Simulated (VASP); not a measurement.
# A slab model of Al(100), strained, part 3 of 3

Wanted: how Al(100), strained relaxes, and what it costs to take an electron out.

VASP 6.6.1; PBE; plane waves and PAW (Al).

So far. Step 2 (Surface relaxation): The run ended after 3 ionic steps, 0.002 eV below its first step, once the forces on the free atoms met EDIFFG = -0.03. Step 3 (Potential and states of the slab): The vacuum level lies 4.27 eV above the Fermi level at the upper face; both faces agree, as the slab has next to no dipole.

## (4) The slab in a field, field -0.1

A field across the slab, with the atoms held, gives the electronic response: the dipole changes linearly with the field, and the energy has a linear term from the slab's own dipole and a quadratic one from its polarisability.

INCAR

```
SYSTEM = Al
PREC = Normal
ENCUT = 300
EDIFF = 1E-06
NELM = 120
ISMEAR = -1
SIGMA = 0.1
LREAL = .FALSE.
ALGO = Fast
GGA = PE
NBANDS = 20
LORBIT = 11
LWAVE = .FALSE.
LCHARG = .FALSE.
KPAR = 4
IDIPOL = 3
LDIPOL = .TRUE.
DIPOL = 0.5 0.5 0.5
EFIELD = -0.1
LVHAR = .TRUE.
```

POSCAR

```
Al
1.0
    3.9880822500      0.0000000000      0.0000000000
    0.0000000000      3.9880822500      0.0000000000
    0.0000000000      0.0000000000     24.1503384518
Al
8
Direct
    0.0000000000      0.5000000000      0.3723817236
    0.5000000000      0.0000000000      0.3723817236
    0.0000000000      0.0000000000      0.4578931470
    0.5000000000      0.5000000000      0.4578931470
    0.0000000000      0.5000000000      0.5421068530
    0.5000000000      0.0000000000      0.5421068530
    0.0000000000      0.0000000000      0.6276182764
    0.5000000000      0.5000000000      0.6276182764
```

KPOINTS

```
Automatic mesh
0
Gamma
8 8 1
0 0 0
```

PAW data sets: Al (PBE family, release 64).

Started as:

```sh
mpirun -np 4 vasp_std
```

Log:

```text
[... set-up lines as in an earlier step ...]
 entering main loop
       N       E                     dE             d eps       ncg     rms          rms(c)
DAV:   1     0.550123256819E+02    0.55012E+02   -0.56085E+03   600   0.549E+02
DAV:   2    -0.262740254337E+02   -0.81286E+02   -0.79250E+02   888   0.118E+02
DAV:   3    -0.294055548318E+02   -0.31315E+01   -0.30633E+01   720   0.247E+01
DAV:   4    -0.295483831848E+02   -0.14283E+00   -0.14268E+00  1020   0.637E+00
DAV:   5    -0.295520798224E+02   -0.36966E-02   -0.36963E-02   972   0.833E-01    0.423E+00
RMM:   6    -0.292545891538E+02    0.29749E+00   -0.37681E+00   710   0.319E+00    0.299E+00
RMM:   7    -0.287877985016E+02    0.46679E+00   -0.79385E-01   788   0.186E+00    0.231E+00
RMM:   8    -0.282065293992E+02    0.58127E+00   -0.22073E-01   714   0.131E+00    0.925E-01
RMM:   9    -0.281710423465E+02    0.35487E-01   -0.15435E-01   706   0.105E+00    0.299E-01
RMM:  10    -0.281677837952E+02    0.32586E-02   -0.16318E-02   733   0.550E-01    0.115E-01
RMM:  11    -0.281667543545E+02    0.10294E-02   -0.97272E-03   777   0.333E-01    0.885E-02
RMM:  12    -0.281672984716E+02   -0.54412E-03   -0.35490E-03   721   0.210E-01    0.529E-02
RMM:  13    -0.281675258708E+02   -0.22740E-03   -0.76293E-04   838   0.108E-01    0.263E-02
RMM:  14    -0.281684364821E+02   -0.91061E-03   -0.35418E-04   701   0.686E-02    0.148E-02
RMM:  15    -0.281688331025E+02   -0.39662E-03   -0.71416E-05   745   0.387E-02    0.870E-03
RMM:  16    -0.281691474184E+02   -0.31432E-03   -0.44808E-05   732   0.271E-02    0.559E-03
RMM:  17    -0.281692236247E+02   -0.76206E-04   -0.14726E-05   663   0.157E-02    0.695E-03
RMM:  18    -0.281692516678E+02   -0.28043E-04   -0.59263E-06   632   0.104E-02    0.442E-03
RMM:  19    -0.281692815473E+02   -0.29880E-04   -0.38246E-06   539   0.769E-03    0.157E-03
RMM:  20    -0.281692940641E+02   -0.12517E-04   -0.13582E-06   455   0.549E-03    0.621E-04
RMM:  21    -0.281693107497E+02   -0.16686E-04   -0.11980E-06   429   0.432E-03    0.631E-04
RMM:  22    -0.281693147640E+02   -0.40143E-05   -0.25772E-07   340   0.293E-03    0.250E-04
RMM:  23    -0.281693162484E+02   -0.14844E-05   -0.13443E-07   304   0.238E-03    0.531E-04
RMM:  24    -0.281693168946E+02   -0.64622E-06   -0.55237E-08   233   0.179E-03
   1 F= -.28169317E+02 E0= -.28115469E+02  d E =-.107696E+00
```

Run time: 8.8 s. Hardware: 4 MPI ranks of Intel Xeon 6975P-C (Granite Rapids), shared host; peak memory 0.75 GiB.

OUTCAR, selected parts (step 4):

```text
 Found     15 irreducible k-points:

   NELECT =      24.0000    total number of electrons

 dipolmoment           0.000000      0.000000     -0.083429 electrons x Angstroem

 E-fermi :  -0.0289

 k-point     1 :       0.0000    0.0000    0.0000
  band No.  band energies     occupation
    ...
      7      -2.1628      2.00000
      8      -1.0782      1.99994
      9      -1.0782      1.99994
     10      -0.9215      1.99973
     11      -0.9213      1.99973
     12       0.4992      0.01012
     13       0.4996      0.01008
     14       0.8390      0.00034
     15       0.8390      0.00034
     16       1.2453      0.00001
    ...

 k-point     2 :       0.1250    0.0000    0.0000
  band No.  band energies     occupation
    ...
      7      -2.2152      2.00000
      8      -2.0277      2.00000
      9      -0.9452      1.99979
     10      -0.7545      1.99859
     11      -0.5413      1.98817
     12       0.5321      0.00730
     13       0.9295      0.00014
     14       0.9716      0.00009
     15       1.3783      0.00000
     16       1.9976      0.00000
    ...

  Total       -1.6063488     -1.6063488      0.1289557      0.0000000      0.0000000     -0.0000000
  in kB       -6.7003733     -6.7003733      0.5378975      0.0000000      0.0000000     -0.0000000
  external PRESSURE =      -4.2876164 kB  Pullay stress =       0.0000000 kB

 POSITION                                       TOTAL-FORCE (eV/Angst)
 -----------------------------------------------------------------------------------
      0.00000      1.99404      8.99314         0.000000      0.000000     -0.015036
      1.99404      0.00000      8.99314         0.000000      0.000000     -0.015036
      0.00000      0.00000     11.05827         0.000000      0.000000     -0.012110
      1.99404      1.99404     11.05827         0.000000      0.000000     -0.012110
      0.00000      1.99404     13.09206         0.000000      0.000000      0.009156
      1.99404      0.00000     13.09206         0.000000      0.000000      0.009156
      0.00000      0.00000     15.15719        -0.000000     -0.000000      0.017990
      1.99404      1.99404     15.15719        -0.000000     -0.000000      0.017990
 -----------------------------------------------------------------------------------
    total drift:                               -0.000000     -0.000000     -0.000041

  FREE ENERGIE OF THE ION-ELECTRON SYSTEM (eV)
  ---------------------------------------------------
  free  energy   TOTEN  =       -28.1693168946 eV

  energy  without entropy=      -28.0616210642  energy(sigma->0) =      -28.11546898

 vacuum level on the upper side and lower side of the slab         4.929         3.553

 total charge
# of ion       s       p       d       tot
------------------------------------------
    1        0.467   0.303   0.000   0.771
    2        0.467   0.303   0.000   0.771
    3        0.429   0.349   0.000   0.778
    4        0.429   0.349   0.000   0.778
    5        0.429   0.349   0.000   0.778
    6        0.429   0.349   0.000   0.778
    7        0.468   0.303   0.000   0.770
    8        0.468   0.303   0.000   0.770
--------------------------------------------------
tot          3.588   2.607   0.000   6.195

[... 9 parts as in an earlier step ...]

[... 5 further parts left out ...]
```

This step gave:

```
electronic cycles       : 24
energy at zero smearing : -28.12 eV
Fermi energy            : -0.0289 eV
dipole moment           : 0, 0, -0.08343 e·Å
```

Zero at the Fermi level. The planar average of the electrostatic potential by height:

```csv
height (Å),planar average of the electrostatic potential (eV)
0.0,4.27
0.5,3.59
1.0,3.64
1.5,3.69
2.0,3.74
2.5,3.79
3.0,3.84
3.5,3.89
4.0,3.94
4.5,3.99
5.0,4.03
5.5,4.08
6.0,4.11
6.5,4.09
7.0,3.89
7.5,3.08
8.0,0.445
8.5,-7.39
9.0,-15.5
9.5,-7.39
10.0,-1.83
10.5,-6.36
11.0,-15.5
11.5,-8.98
12.0,-2.05
12.5,-5.72
13.0,-15.3
13.5,-9.77
14.0,-2.02
14.5,-4.47
15.0,-14.5
15.5,-11.0
16.0,-0.944
16.5,2.58
17.0,3.82
17.5,4.21
18.0,4.35
18.5,4.43
19.0,4.49
19.5,4.54
20.0,4.59
20.5,4.64
21.0,4.69
21.5,4.74
22.0,4.79
22.5,4.84
23.0,4.89
23.5,4.94
24.0,4.62
```

VASP counts the dipole in electrons times Å, so a positive number points the physical dipole along −c. A positive EFIELD is likewise a physical field along −c.

Energy at zero smearing: -28.11547 eV.

## (5) The slab in a field, field 0.1

Edit INCAR of step 4 so:

```diff
@@ -18,3 +18,3 @@
 DIPOL = 0.5 0.5 0.5
-EFIELD = -0.1
+EFIELD = 0.1
 LVHAR = .TRUE.
```

POSCAR is that of step 4.

KPOINTS is that of step 4.

Started as:

```sh
mpirun -np 4 vasp_std
```

Log:

```text
[... set-up lines as in an earlier step ...]
 entering main loop
       N       E                     dE             d eps       ncg     rms          rms(c)
DAV:   1     0.549386028677E+02    0.54939E+02   -0.56056E+03   600   0.549E+02
DAV:   2    -0.262228171988E+02   -0.81161E+02   -0.79054E+02   856   0.118E+02
DAV:   3    -0.294053963235E+02   -0.31826E+01   -0.31283E+01   716   0.249E+01
DAV:   4    -0.295490739040E+02   -0.14368E+00   -0.14359E+00  1032   0.637E+00
DAV:   5    -0.295521367290E+02   -0.30628E-02   -0.30627E-02   952   0.763E-01    0.423E+00
RMM:   6    -0.292543682489E+02    0.29777E+00   -0.37629E+00   710   0.319E+00    0.299E+00
RMM:   7    -0.287867191750E+02    0.46765E+00   -0.79021E-01   788   0.187E+00    0.231E+00
RMM:   8    -0.282065317616E+02    0.58019E+00   -0.22178E-01   713   0.131E+00    0.927E-01
RMM:   9    -0.281709088065E+02    0.35623E-01   -0.15154E-01   707   0.105E+00    0.297E-01
RMM:  10    -0.281677076707E+02    0.32011E-02   -0.16663E-02   735   0.551E-01    0.116E-01
RMM:  11    -0.281667092495E+02    0.99842E-03   -0.10441E-02   765   0.337E-01    0.853E-02
RMM:  12    -0.281672630756E+02   -0.55383E-03   -0.31428E-03   723   0.206E-01    0.458E-02
RMM:  13    -0.281675460087E+02   -0.28293E-03   -0.84161E-04   843   0.110E-01    0.281E-02
RMM:  14    -0.281684111559E+02   -0.86515E-03   -0.34669E-04   718   0.658E-02    0.146E-02
RMM:  15    -0.281688352213E+02   -0.42407E-03   -0.63483E-05   732   0.381E-02    0.829E-03
RMM:  16    -0.281691431479E+02   -0.30793E-03   -0.45006E-05   731   0.267E-02    0.620E-03
RMM:  17    -0.281692254502E+02   -0.82302E-04   -0.14958E-05   653   0.157E-02    0.627E-03
RMM:  18    -0.281692483454E+02   -0.22895E-04   -0.44204E-06   579   0.995E-03    0.486E-03
RMM:  19    -0.281692811649E+02   -0.32820E-04   -0.44079E-06   571   0.795E-03    0.195E-03
RMM:  20    -0.281692943452E+02   -0.13180E-04   -0.18557E-06   473   0.593E-03    0.739E-04
RMM:  21    -0.281693096259E+02   -0.15281E-04   -0.11638E-06   439   0.452E-03    0.803E-04
RMM:  22    -0.281693147931E+02   -0.51672E-05   -0.35133E-07   391   0.314E-03    0.323E-04
RMM:  23    -0.281693163325E+02   -0.15393E-05   -0.11844E-07   271   0.238E-03    0.498E-04
RMM:  24    -0.281693168812E+02   -0.54867E-06   -0.59001E-08   221   0.193E-03
   1 F= -.28169317E+02 E0= -.28115469E+02  d E =-.107696E+00
```

Elapsed: 10 s, on 4 MPI ranks; peak memory 0.74 GiB; 38 s of CPU time.

Parts of OUTCAR (step 5):

```text
   NELECT =      24.0000    total number of electrons

 dipolmoment           0.000000      0.000000      0.083431 electrons x Angstroem

 E-fermi :  -0.0289

 k-point     1 :       0.0000    0.0000    0.0000
  band No.  band energies     occupation
    ...
      7      -2.1628      2.00000
      8      -1.0782      1.99994
      9      -1.0782      1.99994
     10      -0.9215      1.99973
     11      -0.9213      1.99973
     12       0.4993      0.01012
     13       0.4996      0.01008
     14       0.8390      0.00034
     15       0.8390      0.00034
     16       1.2453      0.00001
    ...

  Total       -1.6063661     -1.6063661      0.1290412      0.0000000      0.0000000      0.0000000
  in kB       -6.7004455     -6.7004455      0.5382545      0.0000000      0.0000000      0.0000000
  external PRESSURE =      -4.2875455 kB  Pullay stress =       0.0000000 kB

 POSITION                                       TOTAL-FORCE (eV/Angst)
 -----------------------------------------------------------------------------------
      0.00000      1.99404      8.99314         0.000000     -0.000000     -0.017943
      1.99404      0.00000      8.99314         0.000000     -0.000000     -0.017943
      0.00000      0.00000     11.05827        -0.000000      0.000000     -0.009234
      1.99404      1.99404     11.05827         0.000000     -0.000000     -0.009234
      0.00000      1.99404     13.09206         0.000000      0.000000      0.012164
      1.99404      0.00000     13.09206         0.000000      0.000000      0.012164
      0.00000      0.00000     15.15719        -0.000000     -0.000000      0.015014
      1.99404      1.99404     15.15719         0.000000      0.000000      0.015014
 -----------------------------------------------------------------------------------
    total drift:                                0.000000     -0.000000      0.000053

  FREE ENERGIE OF THE ION-ELECTRON SYSTEM (eV)
  ---------------------------------------------------
  free  energy   TOTEN  =       -28.1693168812 eV

  energy  without entropy=      -28.0616209284  energy(sigma->0) =      -28.11546890

 vacuum level on the upper side and lower side of the slab         3.553         4.929

[... 12 parts as in an earlier step ...]

[... 5 further parts left out ...]
```

Numbers from this step:

| Item | Value |
| --- | --- |
| dipole moment | 0, 0, 0.08343 e·Å |

The planar average of the electrostatic potential oscillates, so the rows of the table below give means over windows of 2.01 Å about each position, cut where the curve ends. Its maxima inside the range that stand out by 2 % of the span (Å: eV): 0.4: 4.96, 10.1: -1.81, 12.1: -1.96, 14.1: -1.81, 18.0: 4.11. Its minima: 8.9: -15.5, 11.1: -15.8, 13.1: -15.8, 15.2: -15.5.

Zero at the Fermi level. The planar average of the electrostatic potential by height; means over each step:

height (Å), planar average of the electrostatic potential (eV) and a bar from the least value:
```
     1.00        4.8 ##############################
     3.01        4.7 ##############################
     5.02        4.5 #############################
     7.03        3.5 ###########################
     9.04       -7.8 #
    11.05       -8.2 
    13.06       -8.2 
    15.07       -7.9 #
    17.08        3.3 ##########################
    19.09        4.0 ############################
    21.10        3.8 ############################
    23.11        3.7 ###########################
```

Energy at zero smearing: -28.11547 eV.

## (6) Putting the energies together

This step: slab, PBE; plane waves and PAW (VASP 6.6.1).

This step runs nothing: it gathers the runs above.

Numbers from this step:

| Quantity | Value |
| --- | --- |
| polarisability per area of the slab or monolayer | 0.7553 Å |

VASP counts both for electrons: a positive EFIELD is a field along -c, and a positive dipole, in electrons times A, points along -c. Field, by row:

```csv
EFIELD (eV/Å),dipole along z (e Å),energy change (eV)
-0.1,-0.08343,-0.004171
0,0,0
0.1,0.08343,-0.004171
```

The polarisability is the slope of the dipole against the field, as a volume for each unit of area.

## (7) What came out

```yaml
work_function_of_the_slab: 4.27 eV
polarisability_per_area_of_the_slab_or_monolayer: 0.755 Å
```

The work function is 4.27 eV at both faces. The atom that ends on top (Al) moved outwards by 0.01 Å, counted from the mean of all atoms. The cell in the plane was kept as given and was not relaxed here.

[Lines on the potential files, build, host, timing and source positions are cut from VASP's logs without a mark.]

[Logs are printed without paths, hosts, clocks, repeated set-up lines and the standing remarks that a program may print on its own settings, such as how far it seeks lower states.]

[Hosts, paths, dates, database ids (printed as entryN), source tags and the programs' standing remarks are cut or masked in the printed files.]

[In band tables of VASP the shares of atoms and orbitals are scaled to a sum of 1 inside the atoms' spheres.]

[Runs that stopped without an error message from VASP are left out.]
